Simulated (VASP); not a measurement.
Calculation: modified Becke-Johnson potential (mBJ), VASP's LDA PAW potentials (set 64) (plane waves; VASP).

VASP ran on this input.

INCAR:
```
! general
SYSTEM   =  SnTe
PREC     =  Accurate
ENCUT    =  400   ! plane-wave cut-off (eV)
LREAL    =  .FALSE.   ! projection in real space or not
LASPH    =  .TRUE.   ! aspherical one-centre terms

! electronic loop
EDIFF    =  1E-6
NELM     =  200   ! most electronic steps
ALGO     =  Normal   ! blocked Davidson
LMAXMIX  =  4   ! l cut-off of mixed one-centre charges
LMIXTAU  =  .TRUE.

! smearing
ISMEAR   =  0
SIGMA    =  0.05   ! width (eV)

! functional
METAGGA  =  MBJ

! ions
ISIF     =  0

! output
LWAVE    =  .FALSE.
LCHARG   =  .FALSE.
```

### KPOINTS
```
Automatic mesh
0
Gamma
8 8 8
0 0 0
```

File POSCAR:
```
SnTe
1
    0.0000000000     3.1784550873     3.1784550873
    3.1784550873     0.0000000000     3.1784550873
    3.1784550873     3.1784550873     0.0000000000
Sn Te
1 1
Direct
  0.0000000000   0.0000000000   0.0000000000
  0.5000000000   0.5000000000   0.5000000000
```

### KPOINTS_OPT
```
k-points along high-symmetry lines
16
Line-mode
Reciprocal
  0.000000   0.000000   0.000000 ! GAMMA
  0.500000   0.000000   0.500000 ! X

  0.500000   0.000000   0.500000 ! X
  0.625000   0.250000   0.625000 ! U

  0.375000   0.375000   0.750000 ! K
  0.000000   0.000000   0.000000 ! GAMMA

  0.000000   0.000000   0.000000 ! GAMMA
  0.500000   0.500000   0.500000 ! L

  0.500000   0.500000   0.500000 ! L
  0.500000   0.250000   0.750000 ! W

  0.500000   0.250000   0.750000 ! W
  0.500000   0.000000   0.500000 ! X
```

POTCAR, in this order: Sn_d Te (LDA.64 set). Program: vasp_std. Read from the step before: WAVECAR.

What VASP printed:

OSZICAR:
```
       N       E                     dE             d eps       ncg     rms          rms(c)
DAV:   1    -0.167740386985E+03   -0.16774E+03   -0.12970E+00  1218   0.145E+01    0.120E+00
DAV:   2    -0.167669882437E+03    0.70505E-01   -0.49060E-01   812   0.580E+00    0.198E+00
DAV:   3    -0.167595168944E+03    0.74713E-01   -0.25264E-02   982   0.171E+00    0.147E+00
DAV:   4    -0.167345905494E+03    0.24926E+00   -0.79573E-02   830   0.313E+00    0.334E-01
DAV:   5    -0.167326229519E+03    0.19676E-01   -0.18323E-02   818   0.124E+00    0.129E-01
DAV:   6    -0.167299775647E+03    0.26454E-01   -0.13878E-02   812   0.674E-01    0.102E-01
DAV:   7    -0.167298668058E+03    0.11076E-02   -0.22179E-03   812   0.425E-01    0.411E-02
DAV:   8    -0.167297029353E+03    0.16387E-02   -0.26310E-03   824   0.337E-01    0.438E-02
DAV:   9    -0.167299093991E+03   -0.20646E-02   -0.10953E-03   812   0.244E-01    0.200E-02
DAV:  10    -0.167294289928E+03    0.48041E-02   -0.32923E-05   842   0.618E-02    0.205E-02
DAV:  11    -0.167295933886E+03   -0.16440E-02   -0.49528E-05   812   0.754E-02    0.865E-03
DAV:  12    -0.167296715322E+03   -0.78144E-03   -0.28440E-05   812   0.350E-02    0.148E-02
DAV:  13    -0.167295810018E+03    0.90530E-03   -0.30517E-06   830   0.169E-02    0.410E-03
DAV:  14    -0.167296322995E+03   -0.51298E-03   -0.16900E-06   728   0.858E-03    0.180E-03
DAV:  15    -0.167295968238E+03    0.35476E-03   -0.85217E-07   598   0.853E-03    0.131E-03
DAV:  16    -0.167296140861E+03   -0.17262E-03   -0.11054E-07   412   0.330E-03    0.678E-04
DAV:  17    -0.167296094167E+03    0.46695E-04   -0.21234E-08   424   0.134E-03    0.541E-04
DAV:  18    -0.167296104220E+03   -0.10053E-04   -0.34545E-09   424   0.555E-04    0.368E-04
DAV:  19    -0.167296099952E+03    0.42679E-05   -0.17676E-09   418   0.353E-04    0.284E-04
DAV:  20    -0.167296107117E+03   -0.71647E-05   -0.41010E-10   424   0.190E-04    0.286E-04
DAV:  21    -0.167296119361E+03   -0.12244E-04   -0.49543E-10   418   0.208E-04    0.175E-04
DAV:  22    -0.167296099492E+03    0.19869E-04   -0.10620E-09   424   0.231E-04    0.829E-05
DAV:  23    -0.167296089870E+03    0.96228E-05   -0.67383E-10   412   0.166E-04    0.542E-05
DAV:  24    -0.167296088554E+03    0.13153E-05   -0.79923E-11   424   0.845E-05    0.527E-05
DAV:  25    -0.167296088531E+03    0.23626E-07   -0.31289E-11   418   0.482E-05
   1 F= -.16729609E+03 E0= -.16729609E+03  d E =-.251318E-05
       N       E                     dE             ncg
       N       E                     dE             ncg
       N       E                     dE             ncg
       N       E                     dE             ncg
```

OUTCAR:
```
------------------------ aborting loop because EDIFF is reached ----------------------------------------
  volume of cell :       64.22
      direct lattice vectors                 reciprocal lattice vectors
     0.000000000  3.178455087  3.178455087    -0.157309129  0.157309129  0.157309129
     3.178455087  0.000000000  3.178455087     0.157309129 -0.157309129  0.157309129
     3.178455087  3.178455087  0.000000000     0.157309129  0.157309129 -0.157309129
 POSITION                                       TOTAL-FORCE (eV/Angst)
 -----------------------------------------------------------------------------------
      0.00000      0.00000      0.00000         0.000000      0.000000      0.000000
      3.17846      3.17846      3.17846        -0.000000     -0.000000     -0.000000
 -----------------------------------------------------------------------------------
    total drift:                               -0.000000      0.000000      0.000000
  FREE ENERGIE OF THE ION-ELECTRON SYSTEM (eV)
  ---------------------------------------------------
  free  energy   TOTEN  =      -167.2960885308 eV

  energy  without entropy=     -167.2960860176  energy(sigma->0) =     -167.29608727

     CMBJ =    1.0000

     CMBJA=   -0.0120

     CMBJB=    1.0230

     CMBJE=    0.5000

    CMBJ =    1.1853
```
(Selected blocks of OUTCAR.)

### OUTCAR
```
 val. band max:        6.8034023557   @ k =   0.5000   0.0000   0.0000

 cond. band min:       7.0307123000   @ k =   0.5000   0.0000   0.0000


 Fermi energy:         6.9170572821

 k-point     1 :       0.0000    0.0000    0.0000
  band No.  band energies     occupation
      1     -16.0526      2.00000
      2     -16.0526      2.00000
      3     -16.0194      2.00000
      4     -16.0194      2.00000
      5     -16.0192      2.00000
      6      -5.9143      2.00000
      7       2.1397      2.00000
      8       4.4657      2.00000
      9       4.4657      2.00000
     10       4.4658      2.00000
     11      10.1803      0.00000
     12      10.1803      0.00000
     13      10.1839      0.00000
     14      11.5416      0.00000

 k-point     2 :       0.1250    0.0000    0.0000
  band No.  band energies     occupation
      1     -16.0530      2.00000
      2     -16.0530      2.00000
      3     -16.0192      2.00000
      4     -16.0188      2.00000
      5     -16.0186      2.00000
      6      -5.7907      2.00000
      7       1.4242      2.00000
      8       4.4899      2.00000
      9       4.4899      2.00000
     10       5.0042      2.00000
     11       9.4695      0.00000
     12       9.4726      0.00000
     13       9.5639      0.00000
     14      11.6153      0.00000

 k-point     3 :       0.2500    0.0000    0.0000
  band No.  band energies     occupation
      1     -16.0541      2.00000
      2     -16.0541      2.00000
      3     -16.0187      2.00000
      4     -16.0173      2.00000
      5     -16.0171      2.00000
      6      -5.4456      2.00000
      7       0.1778      2.00000
      8       4.5715      2.00000
      9       4.5718      2.00000
     10       5.7670      2.00000
     11       8.3704      0.00000
     12       8.3737      0.00000
     13       8.5310      0.00000
     14      12.1156      0.00000

 k-point     4 :       0.3750    0.0000    0.0000
  band No.  band energies     occupation
...
```

mBJ is a potential without an energy functional, so only the levels count. Unless said otherwise, spin-orbit coupling is left out, though it shifts the bands of the heavy elements here.

The compound is SnTe in the rock salt structure, which distorts at low temperature. This cell is one point of a volume scan, at 1.06 of the reference volume.
